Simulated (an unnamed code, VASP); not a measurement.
# CdO: VASP beside the unnamed code

Wanted: the spread between two codes on one cell, functional and k mesh. The cell is taken from a series of runs on this material, whose earlier steps may have relaxed, scaled, displaced or heated it; both programs get it as it stands.

Main program and level: unnamed code; plane waves, with VASP 6.6.1 beside it; LDA.

## (1) Set-up

The cell holds 2 atoms: 1 Cd and 1 O. Cell: a = 3.573 Å, b = 3.520 Å, c = 23.800 Å, α = 90.0°, β = 90.0°, γ = 120.5°. Vacuum lies along c.

Structure file:

```xyz
2
Lattice="3.5731 0.0000 0.0000 -1.7865 3.0325 0.0000 0.0000 0.0000 23.8000" Properties=species:S:1:pos:R:3
Cd    0.0000    2.0076   10.0000
O     1.7865    1.0249   10.0000
```

## (2) VASP: zone-centre phonons, LDA, pair 1

Second derivatives magnify differences that forces hide, and they need a tight electronic threshold.

Lines of VASP's logs that name or quote its potential files are left out.

Input file INCAR:

```
SYSTEM = CdO
PREC = Accurate
ENCUT = 600
EDIFF = 1E-08
NELM = 120
ISMEAR = 0
SIGMA = 0.01
LREAL = .FALSE.
ALGO = Normal
GGA = PW92
NBANDS = 15
LORBIT = 11
LWAVE = .FALSE.
LCHARG = .FALSE.
ISIF = 2
IBRION = 8
LASPH = .TRUE.
GGA_COMPAT = .FALSE.
EFERMI = MIDGAP
NELMDL = -8
KPAR = 2
```

Input file POSCAR:

```
CdO
1.0
    3.5730685027      0.0000000000      0.0000000000
   -1.7865342514      3.0324807310      0.0000000000
    0.0000000000      0.0000000000     23.8000000000
Cd O
1 1
Direct
    0.3310193889      0.6620387777      0.4201680672
    0.6689806112      0.3379612223      0.4201680672
```

Input file KPOINTS:

```
Automatic mesh
0
Gamma
9 9 1
0 0 0
```

The projector-augmented-wave data sets are Cd and O (LDA family, release 64).

Started as:

```console
$ mpirun -np 2 vasp_std
```

Numbers of over 12 decimals in the logs are rounded to 6 here.

What it wrote:

```text
[banner, memory and clock lines left out]
running    2 mpi-ranks, on    1 nodes
 distrk:  each k-point on    1 cores,    2 groups
 distr:  one band on    1 cores,    1 groups

 POSCAR found type information on POSCAR CdO
 POSCAR found :  2 types and       2 ions
|                                                                             |
|               ----> ADVICE to this user running VASP <----                  |
|                                                                             |
|     You enforced a specific xc type in the INCAR file but a different       |
|     [... a line on the potential file left out ...]
|     I HOPE YOU KNOW WHAT YOU ARE DOING!                                     |
|                                                                             |

 LDA part: xc-table for (Slater(with rela. corr.)+PW92), standard interpolation
 POSCAR, INCAR and KPOINTS ok, starting setup
 FFT: planning ... GRIDC
 FFT: planning ... GRID_SOFT
 FFT: planning ... GRID
 WAVECAR not read
 entering main loop
       N       E                     dE             d eps       ncg     rms          rms(c)
DAV:   1     0.157756789005E+03    0.15776E+03   -0.65024E+03   750   0.942E+02
DAV:   2     0.974995125375E+01   -0.14801E+03   -0.13661E+03  1036   0.233E+02
DAV:   3    -0.103229548703E+02   -0.20073E+02   -0.19795E+02   778   0.922E+01
DAV:   4    -0.107410862908E+02   -0.41813E+00   -0.41768E+00   848   0.151E+01
DAV:   5    -0.107444222310E+02   -0.33359E-02   -0.33332E-02   918   0.121E+00
DAV:   6    -0.107444629054E+02   -0.40674E-04   -0.40674E-04   897   0.134E-01
DAV:   7    -0.107444636241E+02   -0.71877E-06   -0.71869E-06   939   0.147E-02
DAV:   8    -0.107444636426E+02   -0.18455E-07   -0.18453E-07   925   0.213E-03    0.146E+01
DAV:   9    -0.847875159679E+01    0.22657E+01   -0.98564E+00   971   0.435E+01    0.105E+01
DAV:  10    -0.840707822610E+01    0.71673E-01   -0.12035E+00   758   0.102E+01    0.561E+00
DAV:  11    -0.835993222270E+01    0.47146E-01   -0.19405E-01   862   0.368E+00    0.709E-01
DAV:  12    -0.835282558585E+01    0.71066E-02   -0.25963E-02   885   0.148E+00    0.165E-01
DAV:  13    -0.835339318903E+01   -0.56760E-03   -0.30339E-03   873   0.665E-01    0.790E-02
DAV:  14    -0.835330585262E+01    0.87336E-04   -0.10590E-03  1032   0.350E-01    0.651E-02
[...]
DAV:  21    -0.835474012202E+01   -0.24277E-04   -0.93625E-07   856   0.498E-03    0.206E-03
DAV:  22    -0.835475445933E+01   -0.14337E-04   -0.49843E-07   897   0.320E-03    0.963E-04
DAV:  23    -0.835475685519E+01   -0.23959E-05   -0.11335E-07   878   0.266E-03    0.381E-04
DAV:  24    -0.835475855560E+01   -0.17004E-05   -0.36640E-08   744   0.101E-03    0.162E-04
DAV:  25    -0.835475878844E+01   -0.23284E-06   -0.39394E-09   671   0.432E-04    0.560E-05
DAV:  26    -0.835475891264E+01   -0.12419E-06   -0.18474E-09   594   0.211E-04    0.991E-05
DAV:  27    -0.835475894229E+01   -0.29650E-07   -0.56028E-10   613   0.130E-04    0.166E-05
DAV:  28    -0.835475894585E+01   -0.35675E-08   -0.54077E-11   599   0.445E-05
   1 F= -.83547589E+01 E0= -.83547589E+01  d E =0.000000E+00
 Linear response reoptimize wavefunctions to high precision
DAV:   1    -0.835475895150E+01   -0.56418E-08   -0.33410E-11   565   0.343E-05
DAV:   2    -0.835475895152E+01   -0.23647E-10    0.74517E-11   641   0.954E-06
 Linear response DOF=           6
 Linear response progress:
  Degree of freedom:   1/  6
       N       E                     dE             d eps       ncg     rms          rms(c)
RMM:   1    -0.433576671883E+00   -0.43358E+00   -0.21417E-01  2085   0.363E+00
RMM:   2    -0.428684786942E+00    0.48919E-02   -0.74247E-03  1944   0.587E-01    0.305E-01
RMM:   3    -0.428382818910E+00    0.30197E-03   -0.16328E-04  1910   0.911E-02    0.183E-01
RMM:   4    -0.428173893619E+00    0.20893E-03   -0.11583E-04  2212   0.802E-02    0.149E-02
RMM:   5    -0.428190738921E+00   -0.16845E-04   -0.31426E-06  2186   0.121E-02    0.372E-03
RMM:   6    -0.428201298706E+00   -0.10560E-04   -0.26303E-07  2188   0.389E-03    0.913E-04
RMM:   7    -0.428206679281E+00   -0.53806E-05   -0.15827E-08  2221   0.817E-04    0.141E-04
RMM:   8    -0.428207260738E+00   -0.58146E-06    0.13525E-08  2227   0.187E-04    0.644E-05
RMM:   9    -0.428207291943E+00   -0.31204E-07    0.36526E-08  2139   0.767E-05    0.302E-05
RMM:  10    -0.428207134759E+00    0.15718E-06   -0.10699E-08  2189   0.532E-05    0.833E-06
RMM:  11    -0.428207109425E+00    0.25335E-07   -0.18307E-08  2293   0.148E-05    0.215E-06
RMM:  12    -0.428207092105E+00    0.17320E-07    0.49116E-09  2243   0.792E-06    0.826E-07
RMM:  13    -0.428207092129E+00   -0.24162E-10    0.23959E-09  2076   0.507E-06    0.207E-07
 first order change of Fermi-energy  -0.74850E-03
 force on displaced ion       1 direction 1 : -14.465   0.002   0.000
 Linear response progress:
  Degree of freedom:   2/  6
       N       E                     dE             d eps       ncg     rms          rms(c)
RMM:   1    -0.432963164770E+00   -0.43296E+00   -0.21256E-01  1261   0.361E+00
RMM:   2    -0.428678989280E+00    0.42842E-02   -0.70333E-03  1182   0.579E-01    0.302E-01
RMM:   3    -0.428388931618E+00    0.29006E-03   -0.15965E-04  1167   0.904E-02    0.181E-01
RMM:   4    -0.428186789052E+00    0.20214E-03   -0.11254E-04  1352   0.789E-02    0.155E-02
[...]
RMM:   1    -0.458092702072E+00   -0.45809E+00   -0.19039E-01  1358   0.349E+00
RMM:   2    -0.458542845014E+00   -0.45014E-03   -0.32288E-03  1265   0.449E-01    0.685E-02
RMM:   3    -0.458093905592E+00    0.44894E-03   -0.96506E-05  1393   0.662E-02    0.379E-02
RMM:   4    -0.457664139252E+00    0.42977E-03   -0.84791E-05  1407   0.521E-02    0.799E-03
RMM:   5    -0.457647352191E+00    0.16787E-04   -0.42626E-06  1428   0.991E-03    0.330E-03
RMM:   6    -0.457677514466E+00   -0.30162E-04   -0.13401E-06  1445   0.489E-03    0.192E-03
RMM:   7    -0.457730151697E+00   -0.52637E-04   -0.32893E-06  1458   0.641E-03    0.108E-03
RMM:   8    -0.457727319030E+00    0.28327E-05   -0.82124E-07  1487   0.263E-03    0.451E-04
RMM:   9    -0.457727423058E+00   -0.10403E-06   -0.29778E-07  1522   0.145E-03    0.396E-04
RMM:  10    -0.457731538921E+00   -0.41159E-05   -0.16458E-07  1515   0.112E-03    0.139E-04
RMM:  11    -0.457732243653E+00   -0.70473E-06   -0.47224E-08  1539   0.517E-04    0.145E-04
RMM:  12    -0.457731405511E+00    0.83814E-06   -0.12951E-08  1517   0.408E-04    0.347E-05
RMM:  13    -0.457731762744E+00   -0.35723E-06   -0.58735E-09  1554   0.259E-04    0.180E-05
RMM:  14    -0.457731475260E+00    0.28748E-06    0.46938E-08  1541   0.116E-04    0.913E-06
RMM:  15    -0.457731473483E+00    0.17772E-08    0.14301E-07  1550   0.102E-04    0.407E-06
RMM:  16    -0.457731539282E+00   -0.65799E-07    0.94153E-08  1498   0.321E-05    0.213E-06
RMM:  17    -0.457731535557E+00    0.37252E-08    0.25799E-08  1500   0.426E-05    0.113E-06
 first order change of Fermi-energy  -0.79064E-03
 force on displaced ion       1 direction 3 :  -0.000   0.005  -1.198
 Linear response progress:
  Degree of freedom:   4/  6
       N       E                     dE             d eps       ncg     rms          rms(c)
RMM:   1    -0.355525869670E+00   -0.35553E+00    0.42874E-01  2469   0.383E+00
RMM:   2    -0.351600474633E+00    0.39254E-02   -0.75584E-03  1908   0.630E-01    0.335E-01
RMM:   3    -0.352384129061E+00   -0.78365E-03   -0.44509E-04  1846   0.135E-01    0.189E-01
RMM:   4    -0.353442140771E+00   -0.10580E-02   -0.34351E-04  1892   0.119E-01    0.167E-02
RMM:   5    -0.353334063959E+00    0.10808E-03   -0.15621E-05  1935   0.254E-02    0.416E-03
RMM:   6    -0.353301719286E+00    0.32345E-04   -0.84142E-07  1915   0.525E-03    0.144E-03
RMM:   7    -0.353305062675E+00   -0.33434E-05   -0.73005E-08  1999   0.114E-03    0.454E-04
RMM:   8    -0.353304358654E+00    0.70402E-06    0.81088E-08  2083   0.361E-04    0.949E-05
RMM:   9    -0.353304706593E+00   -0.34794E-06   -0.20327E-08  2062   0.134E-04    0.337E-05
RMM:  10    -0.353304676225E+00    0.30367E-07   -0.68221E-09  2111   0.416E-05    0.908E-06
RMM:  11    -0.353304659804E+00    0.16421E-07   -0.22563E-08  2067   0.184E-05    0.488E-06
RMM:  12    -0.353304704535E+00   -0.44732E-07    0.32910E-10  2155   0.122E-05    0.173E-06
RMM:  13    -0.353304710876E+00   -0.63404E-08    0.37712E-10  1881   0.797E-06    0.843E-07
 first order change of Fermi-energy   0.35186E-03
 force on displaced ion       2 direction 1 : -14.469  -0.006   0.000
 Linear response progress:
  Degree of freedom:   5/  6
       N       E                     dE             d eps       ncg     rms          rms(c)
RMM:   1    -0.355669610990E+00   -0.35567E+00    0.41601E-01  1489   0.381E+00
RMM:   2    -0.351701936555E+00    0.39677E-02   -0.77596E-03  1163   0.627E-01    0.331E-01
RMM:   3    -0.352498781510E+00   -0.79684E-03   -0.41085E-04  1112   0.130E-01    0.188E-01
RMM:   4    -0.353554852422E+00   -0.10561E-02   -0.31461E-04  1157   0.115E-01    0.159E-02
RMM:   5    -0.353463375336E+00    0.91477E-04   -0.14136E-05  1210   0.234E-02    0.462E-03
RMM:   6    -0.353426860073E+00    0.36515E-04   -0.10320E-06  1200   0.585E-03    0.149E-03
RMM:   7    -0.353426609736E+00    0.25034E-06   -0.62524E-08  1323   0.134E-03    0.529E-04
RMM:   8    -0.353428645615E+00   -0.20359E-05   -0.78339E-09  1317   0.484E-04    0.186E-04
RMM:   9    -0.353428747657E+00   -0.10204E-06   -0.53008E-12  1351   0.166E-04    0.505E-05
RMM:  10    -0.353428880089E+00   -0.13243E-06   -0.18071E-09  1378   0.751E-05    0.184E-05
RMM:  11    -0.353428853516E+00    0.26573E-07   -0.28514E-09  1376   0.360E-05    0.107E-05
RMM:  12    -0.353428962049E+00   -0.10853E-06   -0.87902E-09  1447   0.329E-05    0.674E-06
RMM:  13    -0.353428931228E+00    0.30821E-07   -0.34529E-09  1506   0.305E-05    0.528E-06
RMM:  14    -0.353428918143E+00    0.13085E-07    0.11199E-09  1528   0.244E-05    0.234E-06
RMM:  15    -0.353428911509E+00    0.66337E-08   -0.10621E-08  1407   0.125E-05    0.136E-06
 first order change of Fermi-energy   0.48367E+00
 force on displaced ion       2 direction 2 :   0.000 -12.510   0.000
 Linear response progress:
  Degree of freedom:   6/  6
       N       E                     dE             d eps       ncg     rms          rms(c)
RMM:   1    -0.389895393200E+00   -0.38990E+00    0.25168E-01  1403   0.350E+00
RMM:   2    -0.382636194490E+00    0.72592E-02   -0.60102E-03  1150   0.550E-01    0.114E-01
RMM:   3    -0.383408163204E+00   -0.77197E-03   -0.63763E-04  1242   0.148E-01    0.605E-02
RMM:   4    -0.384446691292E+00   -0.10385E-02   -0.44927E-04  1252   0.119E-01    0.143E-02
RMM:   5    -0.384482176486E+00   -0.35485E-04   -0.32095E-05  1356   0.295E-02    0.294E-03
RMM:   6    -0.384455923628E+00    0.26253E-04   -0.73769E-07  1367   0.453E-03    0.177E-03
RMM:   7    -0.384425575902E+00    0.30348E-04   -0.23470E-06  1443   0.597E-03    0.127E-03
RMM:   8    -0.384421360339E+00    0.42156E-05   -0.22420E-07  1410   0.198E-03    0.559E-04
RMM:   9    -0.384423591687E+00   -0.22313E-05   -0.74990E-07  1432   0.283E-03    0.323E-04
RMM:  10    -0.384418223895E+00    0.53678E-05   -0.23694E-07  1459   0.130E-03    0.144E-04
RMM:  11    -0.384419857748E+00   -0.16339E-05   -0.49579E-08  1510   0.552E-04    0.932E-05
RMM:  12    -0.384419964877E+00   -0.10713E-06   -0.45043E-08  1544   0.470E-04    0.382E-05
RMM:  13    -0.384419689357E+00    0.27552E-06   -0.14290E-08  1538   0.242E-04    0.207E-05
RMM:  14    -0.384419850516E+00   -0.16116E-06   -0.34287E-08  1549   0.173E-04    0.653E-06
RMM:  15    -0.384419783562E+00    0.66954E-07   -0.13211E-07  1527   0.703E-05    0.370E-06
RMM:  16    -0.384419781593E+00    0.19693E-08   -0.11846E-08  1514   0.548E-05    0.113E-06
 first order change of Fermi-energy   0.60315E-03
 force on displaced ion       2 direction 3 :  -0.000   0.006  -1.232
 Linear response finished
```

OUTCAR, selected parts (step 2):

```text
ion  position               nearest neighbor table
   1  0.331  0.662  0.420-   2 2.04   2 2.04   2 2.05
   2  0.669  0.338  0.420-   1 2.04   1 2.04   1 2.05

  LATTYP: Found a base centered orthorhombic cell.
 ALAT       =     3.5730685027
 B/A-ratio  =     1.6974097914
 C/A-ratio  =     6.6609414239

 Subroutine GETGRP returns: Found  4 space group operations
 (whereof  2 operations were pure point group operations)

The static configuration has the point symmetry C_1h.
 The point group associated with its full space group is C_2v.

 Found     25 irreducible k-points:

   k-points           NKPTS =     25   k-points in BZ     NKDIM =     25   number of bands    NBANDS=     15

   dimension x,y,z NGX =    30 NGY =   28 NGZ =  192
   dimension x,y,z NGXF=    60 NGYF=   56 NGZF=  384

   ENCUT  =  600.0 eV  44.10 Ry    6.64 a.u.   7.14  7.03 47.53*2*pi/ulx,y,z

   NELECT =      18.0000    total number of electrons

 k-points in reciprocal lattice and weights: Automatic mesh
   0.00000000  0.00000000  0.00000000       0.012
   0.11111111 -0.00000000  0.00000000       0.049
   0.22222222  0.00000000  0.00000000       0.049
   0.33333333  0.00000000  0.00000000       0.049
   0.44444444  0.00000000  0.00000000       0.049
   0.00000000  0.11111111  0.00000000       0.025
   0.11111111  0.11111111  0.00000000       0.049
   0.22222222  0.11111111  0.00000000       0.049
   0.33333333  0.11111111  0.00000000       0.049
[...]
0.00000000  0.44444444  0.00000000       0.025
   0.11111111  0.44444444  0.00000000       0.025

 average (electrostatic) potential at core
       1 -44.9854       2 -79.4837

  Total        1.5147848      1.5081391     -0.0556443     -0.0000000      0.0000000      0.0000000
  in kB        9.4112036      9.3699149     -0.3457123     -0.0000000      0.0000000      0.0000000
  external PRESSURE =       6.1451354 kB  Pullay stress =       0.0000000 kB

  energy-cutoff  :      600.00
  volume of cell :      257.88
      direct lattice vectors                 reciprocal lattice vectors
     3.573068503  0.000000000  0.000000000     0.279871488  0.164881509  0.000000000
    -1.786534251  3.032480731  0.000000000     0.000000000  0.329763019  0.000000000
     0.000000000  0.000000000 23.800000000     0.000000000  0.000000000  0.042016807

 POSITION                                       TOTAL-FORCE (eV/Angst)
 -----------------------------------------------------------------------------------
      0.00000      2.00762     10.00000        -0.000000      0.005391      0.000000
      1.78653      1.02486     10.00000         0.000000     -0.005391      0.000000
 -----------------------------------------------------------------------------------
    total drift:                               -0.000022      0.000346     -0.000047

 Eigenvectors and eigenvalues of the dynamical matrix
 ----------------------------------------------------

   1 f  =   15.889271 THz    99.835232 2PiTHz  530.009017 cm-1    65.712714 meV
             X         Y         Z           dx          dy          dz
      0.000000  2.007620 10.000000    -0.352937    0.000000    0.000000
      1.786534  1.024861 10.000000     0.935647   -0.000000   -0.000000

   2 f  =   14.771808 THz    92.814005 2PiTHz  492.734466 cm-1    61.091260 meV
             X         Y         Z           dx          dy          dz
      0.000000  2.007620 10.000000    -0.000000   -0.352534   -0.000000
      1.786534  1.024861 10.000000     0.000000    0.935799    0.000000

   3 f  =    4.629136 THz    29.085720 2PiTHz  154.411362 cm-1    19.144560 meV
             X         Y         Z           dx          dy          dz
      0.000000  2.007620 10.000000     0.000000    0.000000   -0.348630
      1.786534  1.024861 10.000000    -0.000000    0.000000    0.937261

   4 f/i=    0.000855 THz     0.005375 2PiTHz    0.028534 cm-1     0.003538 meV
             X         Y         Z           dx          dy          dz
      0.000000  2.007620 10.000000     0.935647   -0.000000    0.000000
      1.786534  1.024861 10.000000     0.352937   -0.000000    0.000000

   5 f/i=    0.007149 THz     0.044920 2PiTHz    0.238475 cm-1     0.029567 meV
             X         Y         Z           dx          dy          dz
      0.000000  2.007620 10.000000     0.000000    0.935799   -0.000000
      1.786534  1.024861 10.000000     0.000000    0.352534   -0.000000

   6 f/i=    0.021540 THz     0.135340 2PiTHz    0.718499 cm-1     0.089082 meV
             X         Y         Z           dx          dy          dz
      0.000000  2.007620 10.000000     0.000000    0.000000    0.937261
      1.786534  1.024861 10.000000     0.000000    0.000000    0.348630

 ELASTIC MODULI CONTR FROM IONIC RELAXATION (kBar)
 Direction    XX          YY          ZZ          XY          YZ          ZX
 --------------------------------------------------------------------------------
 XX        -148.2313    156.0751      0.2560      0.0000     -0.0000      0.0000
 YY         156.0751   -164.3339     -0.2696      0.0000      0.0000     -0.0000
 ZZ           0.2560     -0.2696     -0.0004      0.0000      0.0000     -0.0000
 XY           0.0000      0.0000      0.0000   -147.8179      0.0000     -0.0000
 YZ          -0.0000      0.0000      0.0000      0.0000     -0.0001      0.0000
 ZX           0.0000     -0.0000     -0.0000     -0.0000      0.0000     -0.0000
 --------------------------------------------------------------------------------
```

[end of part 1 of 3]

[Lines on the potential files, build, host, timing and source positions are cut from VASP's logs without a mark.]

[Logs are printed without paths, hosts, clocks, repeated set-up lines and the standing remarks that a program may print on its own settings, such as how far it seeks lower states.]

[Hosts, paths, dates, database ids (printed as entryN), source tags and the programs' standing remarks are cut or masked in the printed files.]

[VASP runs that did not converge can be left out without a line of their own.]
